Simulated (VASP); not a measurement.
These are PBE GGA with D3 dispersion (Becke-Johnson damping), VASP's PBE PAW potentials (set 64) (plane waves; VASP) values and carry that method's errors.

Input for VASP

**KPOINTS**
```
Regular mesh
0
gamma
 6 6 1
0 0 0
```

### INCAR
```
SYSTEM = C on Pt
PREC = Normal; ENCUT = 450; LREAL = Auto
LASPH = .TRUE.; SYMPREC = 1E-4
EDIFF = 1E-6; NELM = 100; NELMIN = 4
ALGO = Normal; LMAXMIX = 6
ISMEAR = 1; SIGMA = 0.1
GGA = PE; IVDW = 12
LWAVE = .FALSE.; LCHARG = .FALSE.; LORBIT = 11
LVHAR = .TRUE.
DIPOL = 0.5 0.5 0.5
LDIPOL = .TRUE.; IDIPOL = 3
```

POSCAR:
```
C on Pt
1
    4.9200000000     0.0000000000     0.0000000000
   -2.4600000000     4.2608450000     0.0000000000
    0.0000000000     0.0000000000    24.6896390000
Pt C
12 8
Direct
  1.0000000000   1.0000000000   0.3012337535
  0.3333330000   0.3334712648   0.3917682062
  0.3333330000   0.0004466115   0.4799522438
  1.0000000000   1.0000000000   0.5706403286
  0.3333330000   0.6666670000   0.3012163713
  0.6665287352   0.9998617352   0.3917682062
  0.6671136115   0.6666670000   0.4799522438
  0.3333330000   0.6666670000   0.5701322038
  0.6666670000   0.3333330000   0.3012337535
  0.0001382648   0.6666670000   0.3917682062
  0.9995533885   0.3328863885   0.4799522438
  0.6666670000   0.3333330000   0.5706403286
  0.6666670000   0.3333330000   0.7040995826
  0.4999314432   0.5000185524   0.7044377909
  0.6665798908   0.8333144476   0.7044377909
  0.4999814476   0.9999128908   0.7044377909
  0.1667355568   0.3334201092   0.7044377909
  0.0000871092   0.5000685568   0.7044377909
  0.1666855524   0.8332644432   0.7044377909
  1.0000000000   1.0000000000   0.7040995826
```

POTCAR, in this order: Pt C (PBE.64 set). Program: vasp_std. Read from the step before: WAVECAR.

Output

**OSZICAR**
```
       N       E                     dE             d eps       ncg     rms          rms(c)
DAV:   1    -0.142766467900E+03   -0.14277E+03   -0.26182E-02  1850   0.581E-01    0.909E-01
DAV:   2    -0.144775318425E+03   -0.20089E+01   -0.80751E+00  1925   0.979E+00    0.129E+01
DAV:   3    -0.142773775639E+03    0.20015E+01   -0.28900E+00  1963   0.791E+00    0.143E+00
DAV:   4    -0.142757091028E+03    0.16685E-01   -0.81242E-02  1433   0.100E+00    0.186E-01
DAV:   5    -0.142758694378E+03   -0.16034E-02   -0.63828E-03  1378   0.330E-01    0.272E-01
DAV:   6    -0.142757825947E+03    0.86843E-03   -0.24112E-03  1460   0.240E-01    0.611E-02
DAV:   7    -0.142757805821E+03    0.20126E-04   -0.39908E-04  1400   0.816E-02    0.675E-02
DAV:   8    -0.142757772131E+03    0.33690E-04   -0.11334E-04  1389   0.373E-02    0.345E-02
DAV:   9    -0.142757770943E+03    0.11881E-05   -0.30596E-05  1387   0.255E-02    0.212E-02
DAV:  10    -0.142757763826E+03    0.71169E-05   -0.51024E-06  1160   0.119E-02    0.133E-02
DAV:  11    -0.142757763536E+03    0.29036E-06   -0.15736E-06   840   0.545E-03
   1 F= -.15100902E+03 E0= -.15100256E+03  d E =-.193948E-01
```

File OUTCAR:
```
------------------------ aborting loop because EDIFF is reached ----------------------------------------
 Edisp (eV)   -8.25126
  FORCE on cell =-STRESS in cart. coord.  units (eV):
  Direction    XX          YY          ZZ          XY          YZ          ZX
  --------------------------------------------------------------------------------------
  Total     -18.53704   -18.53704     0.04758    -0.00000     0.00000     0.00000
  in kB     -57.38197   -57.38197     0.14727    -0.00000     0.00000     0.00000
  external pressure =      -38.21 kB  Pullay stress =        0.00 kB
  volume of cell :      517.58
      direct lattice vectors                 reciprocal lattice vectors
     4.920000000  0.000000000  0.000000000     0.203252033  0.117347615  0.000000000
    -2.460000000  4.260845000  0.000000000     0.000000000  0.234695231  0.000000000
     0.000000000  0.000000000 24.689639000     0.000000000  0.000000000  0.040502820
 POSITION                                       TOTAL-FORCE (eV/Angst)
 -----------------------------------------------------------------------------------
      0.00000      0.00000      7.43735         0.000000      0.000000     -0.001448
      0.81966      1.42087      9.67262         0.004245     -0.007352     -0.017203
      1.63890      0.00190     11.84985        -0.003536      0.006124      0.001358
      0.00000      0.00000     14.08890         0.000000      0.000000     -0.015605
     -0.00000      2.84056      7.43692         0.000000      0.000000      0.002934
      0.81966      4.26026      9.67262         0.004245      0.007352     -0.017203
      1.64220      2.84056     11.84985         0.007072      0.000000      0.001358
     -0.00000      2.84056     14.07636         0.000000      0.000000     -0.014582
      2.46000      1.42028      7.43735         0.000000      0.000000     -0.001448
     -1.63932      2.84056      9.67262        -0.008489      0.000000     -0.017203
      4.09890      1.41838     11.84985        -0.003536     -0.006124      0.001358
      2.46000      1.42028     14.08890         0.000000      0.000000     -0.015605
      2.46000      1.42028     17.38396         0.000000      0.000000      0.020377
      1.22962      2.13050     17.39231        -0.013209      0.019646      0.008756
      1.22962      3.55062     17.39231        -0.013209     -0.019646      0.008756
      0.00012      4.26047     17.39231        -0.010410     -0.021262      0.008756
      0.00013      1.42065     17.39231        -0.010410      0.021262      0.008756
     -1.22974      2.13071     17.39231         0.023619      0.001616      0.008756
     -1.22974      3.55041     17.39231         0.023619     -0.001616      0.008756
      0.00000      0.00000     17.38396         0.000000      0.000000      0.020377
 -----------------------------------------------------------------------------------
    total drift:                               -0.001860      0.001076     -0.001728
  FREE ENERGIE OF THE ION-ELECTRON SYSTEM (eV)
  ---------------------------------------------------
  free  energy   TOTEN  =      -151.0090234516 eV

  energy  without entropy=     -150.9896286292  energy(sigma->0) =     -151.00255851

 total charge

# of ion       s       p       d       tot
------------------------------------------
    1        0.616   0.424   8.000   9.040
    2        0.619   0.576   8.024   9.219
    3        0.619   0.575   8.027   9.222
    4        0.618   0.430   8.016   9.063
    5        0.616   0.424   8.000   9.040
    6        0.619   0.576   8.024   9.219
    7        0.619   0.575   8.027   9.222
    8        0.620   0.431   8.016   9.067
    9        0.616   0.424   8.000   9.040
   10        0.619   0.576   8.024   9.219
   11        0.619   0.575   8.027   9.222
   12        0.618   0.430   8.016   9.063
   13        0.867   1.789   0.000   2.657
   14        0.868   1.791   0.000   2.658
   15        0.868   1.791   0.000   2.658
   16        0.868   1.791   0.000   2.658
   17        0.868   1.791   0.000   2.658
   18        0.868   1.791   0.000   2.658
   19        0.868   1.791   0.000   2.658
   20        0.867   1.789   0.000   2.657
--------------------------------------------------
tot         14.359  20.338  96.202 130.898
```
(Selected blocks of OUTCAR.)

At this cut-off the stress carries a Pulay error, which pulls relaxed volumes low.

The cell is a graphene sheet on a platinum slab, with the platinum stretched in the plane to fit graphene's lattice (Pt–Pt 2.84 Å within a layer). The large in-plane stress comes mainly from this stretch, not from the Pulay error.
